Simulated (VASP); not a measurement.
Consider the following.

```xyz
2
Lattice="2.8379 0.0000 0.0000 0.0000 2.8379 0.0000 0.0000 0.0000 3.7207" Properties=species:S:1:pos:R:3 pbc="T T T"
Cu     0.0000     0.0000    -0.1500
Au     1.4190     1.4190     1.8604
```

All values below come from PBE GGA, VASP's PBE PAW potentials (set 64) (plane waves; VASP). Numerical set-up: 480 eV cut-off, 12×12×10 Γ-centred mesh, first-order Methfessel-Paxton smearing of 0.10 eV, potentials Cu Au.

Question: Give the force on each atom (eV/Å).

Answer: 
```tsv
atom	Fx	Fy	Fz
Cu1	0.000	0.000	0.916
Au2	0.000	0.000	-0.916
```

Question: Give the stress tensor in GPa (positive for a compressed cell).

Answer: 
```
2.90  0.00  0.00
0.00  2.90  0.00
0.00  0.00  0.25
```
The pressure is its mean diagonal, 2.02 GPa.

The compound is CuAu in the L1_0 structure. This cell was strained or had an atom moved on purpose.
